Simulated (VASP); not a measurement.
Calculation: PBE GGA, VASP's PBE PAW potentials (set 64) (plane waves; VASP).

Input for VASP

File POSCAR:
```
CrO2
1
    4.3624880000     0.0000000000     0.0000000000
    0.0000000000     4.3624880000     0.0000000000
    0.0000000000     0.0000000000     2.8830260000
Cr O
2 4
Direct
  0.0000000000   0.0000000000   0.5000000000
  0.5000000000   0.5000000000   0.0000000000
  0.1972600000   0.1972600000   0.0000000000
  0.8027400000   0.8027400000   0.0000000000
  0.3027400000   0.6972600000   0.5000000000
  0.6972600000   0.3027400000   0.5000000000
```

### KPOINTS
```
Automatic mesh
0
Gamma
5 5 7
0 0 0
```

**INCAR**
```
SYSTEM = CrO2
PREC = Accurate
ENCUT = 400
EDIFF = 1E-6
NELM = 100
ALGO = Normal
LREAL = .FALSE.
LASPH = .TRUE.
ISMEAR = -1
SIGMA = 0.1
GGA = PE
LMAXMIX = 4
LWAVE = .FALSE.
LCHARG = .FALSE.
ISIF = 2
ISPIN = 2
LORBIT = 11
```

POTCAR, in this order: Cr_pv O (PBE.64 set). Program: vasp_std. The INCAR's line for the spin-polarised start is left out here.

The resulting files:

OUTCAR:
```
 ion  position               nearest neighbor table
   1  0.000  0.000  0.500-   5 1.87   6 1.87   3 1.89   4 1.89   3 1.89   4 1.89
   2  0.500  0.500  0.000-   3 1.87   4 1.87   5 1.89   6 1.89   5 1.89   6 1.89
   3  0.197  0.197  0.000-   2 1.87   1 1.89   1 1.89
   4  0.803  0.803  0.000-   2 1.87   1 1.89   1 1.89
   5  0.303  0.697  0.500-   1 1.87   2 1.89   2 1.89
   6  0.697  0.303  0.500-   1 1.87   2 1.89   2 1.89
  LATTYP: Found a simple tetragonal cell.
 ALAT       =     4.3624880000
 C/A-ratio  =     0.6608673766
 Subroutine PRICEL returns:
 Original cell was already a primitive cell.
 Subroutine GETGRP returns: Found 16 space group operations
The static configuration has the point symmetry D_2h.
 The point group associated with its full space group is D_4h.
The dynamic configuration has the point symmetry D_2h.
The overall configuration has the point symmetry D_2h.
 Subroutine INISYM returns: Found 16 space group operations
 Subroutine IBZKPT returns following result:
 Found     24 irreducible k-points:

 Following reciprocal coordinates:
            Coordinates               Weight
  0.000000  0.000000  0.000000      1.000000
  0.200000  0.000000  0.000000      4.000000
  0.400000  0.000000  0.000000      4.000000
  0.200000  0.200000  0.000000      4.000000
  0.400000  0.200000  0.000000      8.000000
  0.400000  0.400000  0.000000      4.000000
  0.000000  0.000000  0.142857      2.000000
  0.200000  0.000000  0.142857      8.000000
  0.400000  0.000000  0.142857      8.000000
  0.200000  0.200000  0.142857      8.000000
  0.400000  0.200000  0.142857     16.000000
  0.400000  0.400000  0.142857      8.000000
  0.000000  0.000000  0.285714      2.000000
  0.200000  0.000000  0.285714      8.000000
  0.400000  0.000000  0.285714      8.000000
  0.200000  0.200000  0.285714      8.000000
  0.400000  0.200000  0.285714     16.000000
  0.400000  0.400000  0.285714      8.000000
  0.000000  0.000000  0.428571      2.000000
  0.200000  0.000000  0.428571      8.000000
  0.400000  0.000000  0.428571      8.000000
  0.200000  0.200000  0.428571      8.000000
  0.400000  0.200000  0.428571     16.000000
  0.400000  0.400000  0.428571      8.000000
   k-points           NKPTS =     24   k-points in BZ     NKDIM =     24   number of bands    NBANDS=     31
   number of dos      NEDOS =    301   number of ions     NIONS =      6
   total plane-waves  NPLWV =  15680
   dimension x,y,z NGX =    28 NGY =   28 NGZ =   20
   dimension x,y,z NGXF=    56 NGYF=   56 NGZF=   40
   ions per type =               2   4
   PREC   = accura    normal or accurate (medium, high low for compatibility)
   ISTART =      0    job   : 0-new  1-cont  2-samecut
   ICHARG =      2    charge: 1-file 2-atom 10-const
   ISPIN  =      2    spin polarized calculation?
   LNONCOLLINEAR =      F non collinear calculations
   LSORBIT =      F    spin-orbit coupling
   INIWAV =      1    electr: 0-lowe 1-rand  2-diag
   ENCUT  =  400.0 eV  29.40 Ry    5.42 a.u.   7.11  7.11  4.70*2*pi/ulx,y,z
   NELM   =    100;   NELMIN=  2; NELMDL= -5     # of ELM steps
   EDIFF  = 0.1E-05   stopping-criterion for ELM
   LREAL  =      F    real-space projection
   NLSPLINE    = F    spline interpolate recip. space projectors
   LMAXMIX     =    4 max onsite mixed and CHGCAR
   VOSKOWN=      0    Vosko Wilk Nusair interpolation
   EDIFFG = 0.1E-04   stopping-criterion for IOM
   NSW    =      0    number of steps for IOM
   NBLOCK =      1;   KBLOCK =      1    inner block; outer block
   IBRION =     -1    ionic relax: 0-MD 1-quasi-New 2-CG
   NFREE  =      0    steps in history (QN), initial steepest desc. (CG)
   ISIF   =      2    stress and relaxation
   ISYM   =      2    0-nonsym 1-usesym 2-fastsym
   TEIN   =    0.0    initial temperature
...
```

File OSZICAR:
```
       N       E                     dE             d eps       ncg     rms          rms(c)
DAV:   1     0.542994872679E+03    0.54299E+03   -0.23899E+04  2992   0.148E+03
DAV:   2    -0.111610041161E+02   -0.55416E+03   -0.51545E+03  3320   0.471E+02
DAV:   3    -0.643368784842E+02   -0.53176E+02   -0.51718E+02  3290   0.153E+02
DAV:   4    -0.655249164716E+02   -0.11880E+01   -0.11784E+01  3537   0.227E+01
DAV:   5    -0.655504664576E+02   -0.25550E-01   -0.25538E-01  3460   0.328E+00    0.448E+01
DAV:   6    -0.564004243484E+02    0.91500E+01   -0.11460E+02  3336   0.968E+01    0.338E+01
DAV:   7    -0.526154781258E+02    0.37849E+01   -0.72986E+01  3445   0.936E+01    0.197E+01
DAV:   8    -0.507024692884E+02    0.19130E+01   -0.53965E+00  3182   0.218E+01    0.770E+00
DAV:   9    -0.503189070939E+02    0.38356E+00   -0.16075E+00  3727   0.125E+01    0.243E+00
DAV:  10    -0.503295091308E+02   -0.10602E-01   -0.19068E-01  3305   0.370E+00    0.140E+00
DAV:  11    -0.503309632745E+02   -0.14541E-02   -0.22205E-02  3890   0.120E+00    0.639E-01
DAV:  12    -0.503290014814E+02    0.19618E-02   -0.62144E-03  3851   0.861E-01    0.256E-01
DAV:  13    -0.503289862175E+02    0.15264E-04   -0.83728E-04  3734   0.281E-01    0.972E-02
DAV:  14    -0.503289657471E+02    0.20470E-04   -0.16636E-04  3742   0.853E-02    0.444E-02
DAV:  15    -0.503289694168E+02   -0.36698E-05   -0.14346E-05  3785   0.361E-02    0.227E-02
DAV:  16    -0.503289688723E+02    0.54451E-06   -0.33740E-06  2452   0.126E-02
   1 F= -.50328969E+02 E0= -.50301222E+02  d E =-.554947E-01  mag=     3.9993
```

**OUTCAR**
```
------------------------ aborting loop because EDIFF is reached ----------------------------------------
  FORCE on cell =-STRESS in cart. coord.  units (eV):
  Direction    XX          YY          ZZ          XY          YZ          ZX
  --------------------------------------------------------------------------------------
  Total        2.0621063      2.0621063      2.2914656     -0.0000000      0.0000000      0.0000000
  in kB       60.2149846     60.2149846     66.9124417     -0.0000000      0.0000000      0.0000000
  external PRESSURE =      62.4474703 kB  Pullay stress =       0.0000000 kB
  volume of cell :       54.87
      direct lattice vectors                 reciprocal lattice vectors
     4.362488000  0.000000000  0.000000000     0.229226992  0.000000000  0.000000000
     0.000000000  4.362488000  0.000000000     0.000000000  0.229226992  0.000000000
     0.000000000  0.000000000  2.883026000     0.000000000  0.000000000  0.346857781
 POSITION                                       TOTAL-FORCE (eV/Angst)
 -----------------------------------------------------------------------------------
      0.00000      0.00000      1.44151         0.000000     -0.000000      0.000000
      2.18124      2.18124      0.00000         0.000000     -0.000000      0.000000
      0.86054      0.86054      0.00000         0.033325      0.033325      0.000000
      3.50194      3.50194      0.00000        -0.033325     -0.033325     -0.000000
      1.32070      3.04179      1.44151        -0.033325      0.033325      0.000000
      3.04179      1.32070      1.44151         0.033325     -0.033325      0.000000
 -----------------------------------------------------------------------------------
    total drift:                                0.000000      0.000000      0.000000
  FREE ENERGIE OF THE ION-ELECTRON SYSTEM (eV)
  ---------------------------------------------------
  free  energy   TOTEN  =       -50.3289688723 eV

  energy  without entropy=      -50.2734741583  energy(sigma->0) =      -50.30122152

 total charge

# of ion       s       p       d       tot
------------------------------------------
    1        0.383   6.503   4.083  10.969
    2        0.383   6.503   4.083  10.969
    3        1.599   3.501   0.000   5.101
    4        1.599   3.501   0.000   5.101
    5        1.599   3.501   0.000   5.101
    6        1.599   3.501   0.000   5.101
--------------------------------------------------
tot          7.164  27.012   8.166  42.341

 magnetization (x)

# of ion       s       p       d       tot
------------------------------------------
    1        0.024   0.033   2.008   2.064
    2        0.024   0.033   2.008   2.064
    3       -0.002  -0.056   0.000  -0.059
    4       -0.002  -0.056   0.000  -0.059
    5       -0.002  -0.056   0.000  -0.059
    6       -0.002  -0.056   0.000  -0.059
--------------------------------------------------
tot          0.038  -0.159   4.015   3.894
```
(Selected blocks of OUTCAR.)

At this cut-off the stress carries a Pulay error, which pulls relaxed volumes low. The run has a spin-polarised start. Other spin orders were not tried in this run.

The structure comes from a computed database's CrO2 entry (P4_2/mnm); how it stands against other phases isn't given here. The entry's lattice was scaled by 0.98 here, which makes the volume 5.9 % smaller, and the cell was not relaxed at this level. The k-mesh is coarse (spacing up to 0.31 per Å, 2π included), so the numbers may not be converged in it.
